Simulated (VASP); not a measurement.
# CrPb: single point with PBEsol

Crystal: CrPb.

```xyz
2
Lattice="3.4859 0.0000 0.0000 0.0000 3.4859 0.0000 0.0000 0.0000 3.4859" Properties=species:S:1:pos:R:3 pbc="T T T"
Cr    0.0000    0.0000    0.0000
Pb    1.7429    1.7429    1.7429
```

| Item | Value |
| --- | --- |
| Program | VASP 6.6.1 |
| Task | single point |
| Functional | PBEsol |
| Potentials or basis | VASP PAW PBE potentials, release 64 (Cr_pv, Pb_d) |
| Cutoff | 520 eV |
| k mesh | 12 × 12 × 12 |
| Occupations | gaussian, width 0.1 eV |
| Spin | collinear spin, ferromagnetic start |
| Starting moments | [1.27, -0.1] μB |
| Fixed moment | 1 μB |
| Dipole correction | no |
| Further INCAR settings | ALGO = Normal; EDIFF = 1e-06; NBANDS = 24 |

| Item | Value |
| --- | --- |
| Pressure | -13.8 GPa |
| Net moment | 1.00 μB per cell |
| Site moments | Cr +1.15; Pb -0.10 μB |
| Valence electrons inside the program's atomic spheres | Cr 10.50; Pb 12.04 |

Wall time 67 s on 1 thread of Intel(R) Xeon(R) 6975P-C (Granite Rapids), on a shared host, peak memory 0.27 GiB.

Caveat: the cell stands under tension; the PAW data sets were made with another functional, which shifts forces and pressure a little; the total moment is fixed, so each spin has its own Fermi level.
